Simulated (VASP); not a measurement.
Computed with PBEsol GGA, VASP's PBE PAW potentials (set 64) (plane waves; VASP).

The input files of a VASP run:

### POSCAR
```
Li2SiS3
1.0
  5.7903105194  -3.3704578840   0.0000000000
  5.7903105194   3.3704578840   0.0000000000
  0.0000000000   0.0000000000   5.9161786340
Li Si S
4 2 6
Cartesian
  3.8768534292   1.0422802518  -0.0583576729
  7.7037676096  -1.0422802518   2.8997316441
  7.7037676096   1.0422802518  -0.0583576729
  3.8768534292  -1.0422802518   2.8997316441
  5.7903105194  -2.2602240290   5.8210395301
  5.7903105194   2.2602240290   2.8629502131
  4.0246714118   1.2955993715   2.4979460317
  7.5559496270  -1.2955993715   5.4560353487
  7.5559496270   1.2955993715   2.4979460317
  4.0246714118  -1.2955993715   5.4560353487
  5.7903105194  -2.4222439732   2.3437744046
  5.7903105194   2.4222439732   5.3018637216
```

### INCAR
```
SYSTEM = Li2SiS3
PREC = Accurate; ENCUT = 520; LREAL = F
LASPH = T
EDIFF = 1E-7; NELM = 100; ALGO = Normal
ISMEAR = 0; SIGMA = 0.01
GGA = PS
ISIF = 2
LWAVE = F; LCHARG = F
DIPOL = 0.123 0.137 0.151
LCALCPOL = T
```

File KPOINTS:
```
Regular mesh
0
gamma
 5 5 4
0 0 0
```

POTCAR, in this order: Li_sv Si S (PBE.64 set). Program: vasp_std.

The run wrote:

### OSZICAR
```
       N       E                     dE             d eps       ncg     rms          rms(c)
DAV:   1     0.365970943578E+03    0.36597E+03   -0.23517E+04  1890   0.149E+03
DAV:   2    -0.141148593690E+02   -0.38009E+03   -0.36719E+03  2417   0.317E+02
DAV:   3    -0.552746245434E+02   -0.41160E+02   -0.41020E+02  2734   0.931E+01
DAV:   4    -0.594056808443E+02   -0.41311E+01   -0.41206E+01  3500   0.278E+01
DAV:   5    -0.599625143889E+02   -0.55683E+00   -0.55678E+00  2852   0.644E+00    0.154E+01
DAV:   6    -0.582449180426E+02    0.17176E+01   -0.34187E+00  2273   0.726E+00    0.114E+01
DAV:   7    -0.580823930404E+02    0.16253E+00   -0.15046E+00  2460   0.457E+00    0.391E+00
DAV:   8    -0.580715149834E+02    0.10878E-01   -0.22360E-01  2278   0.206E+00    0.135E+00
DAV:   9    -0.580742684757E+02   -0.27535E-02   -0.31556E-02  2428   0.821E-01    0.428E-01
DAV:  10    -0.580750712749E+02   -0.80280E-03   -0.30462E-03  2966   0.251E-01    0.263E-01
DAV:  11    -0.580757785898E+02   -0.70731E-03   -0.90425E-04  2236   0.148E-01    0.629E-02
DAV:  12    -0.580757989141E+02   -0.20324E-04   -0.90254E-05  2697   0.442E-02    0.422E-02
DAV:  13    -0.580758268801E+02   -0.27966E-04   -0.85545E-05  2468   0.384E-02    0.153E-02
DAV:  14    -0.580758274414E+02   -0.56126E-06   -0.68766E-06  2596   0.131E-02    0.161E-02
DAV:  15    -0.580758286381E+02   -0.11967E-05   -0.30874E-06  2516   0.745E-03    0.718E-03
DAV:  16    -0.580758287741E+02   -0.13597E-06   -0.55092E-07  2396   0.338E-03    0.220E-03
DAV:  17    -0.580758287836E+02   -0.94492E-08   -0.46451E-08  1316   0.101E-03
   1 F= -.58075829E+02 E0= -.58075829E+02  d E =-.523328E-19
```

### OUTCAR
```
------------------------ aborting loop because EDIFF is reached ----------------------------------------
  FORCE on cell =-STRESS in cart. coord.  units (eV):
  Direction    XX          YY          ZZ          XY          YZ          ZX
  --------------------------------------------------------------------------------------
  Total        3.6751592      2.8241549     -4.2431257      0.0000000      0.0000000      0.0000000
  in kB       25.4990916     19.5946295    -29.4397724      0.0000000      0.0000000      0.0000000
  external PRESSURE =       5.2179829 kB  Pullay stress =       0.0000000 kB
  volume of cell :      230.92
      direct lattice vectors                 reciprocal lattice vectors
     5.790310519 -3.370457884  0.000000000     0.086351155 -0.148347796  0.000000000
     5.790310519  3.370457884  0.000000000     0.086351155  0.148347796  0.000000000
     0.000000000  0.000000000  5.916178634     0.000000000  0.000000000  0.169028027
 POSITION                                       TOTAL-FORCE (eV/Angst)
 -----------------------------------------------------------------------------------
      3.87685      1.04228      5.85782         0.015926      0.035663      0.227975
      7.70377     -1.04228      2.89973        -0.015926     -0.035663      0.227975
      7.70377      1.04228      5.85782        -0.015926      0.035663      0.227975
      3.87685     -1.04228      2.89973         0.015926     -0.035663      0.227975
      5.79031     -2.26022      5.82104        -0.000000     -0.273780      1.313422
      5.79031      2.26022      2.86295        -0.000000      0.273780      1.313422
      4.02467      1.29560      2.49795        -0.314653     -0.222840     -0.336694
      7.55595     -1.29560      5.45604         0.314653      0.222840     -0.336694
      7.55595      1.29560      2.49795         0.314653     -0.222840     -0.336694
      4.02467     -1.29560      5.45604        -0.314653      0.222840     -0.336694
      5.79031     -2.42224      2.34377        -0.000000      0.208173     -1.095985
      5.79031      2.42224      5.30186        -0.000000     -0.208173     -1.095985
 -----------------------------------------------------------------------------------
    total drift:                               -0.000000     -0.000000      0.000256
  FREE ENERGIE OF THE ION-ELECTRON SYSTEM (eV)
  ---------------------------------------------------
  free  energy   TOTEN  =       -58.0758287836 eV

  energy  without entropy=      -58.0758287836  energy(sigma->0) =      -58.07582878

            Ionic dipole moment: p[ion]=(    19.91867    -2.64244    12.92267 ) |e| Angst

 Total electronic dipole moment: p[elc]=(     0.00000     0.00000     1.60507 ) |e| Angst
```
(Selected blocks of OUTCAR.)

The structure comes from a computed database's Li2SiS3 entry (Cmc2_1); how it stands against other phases isn't given here. It was relaxed first, then its atoms were moved a fraction 0.3 of the way towards a centrosymmetric arrangement, as one point on a polarization path. So this isn't the equilibrium structure, and the forces are large.
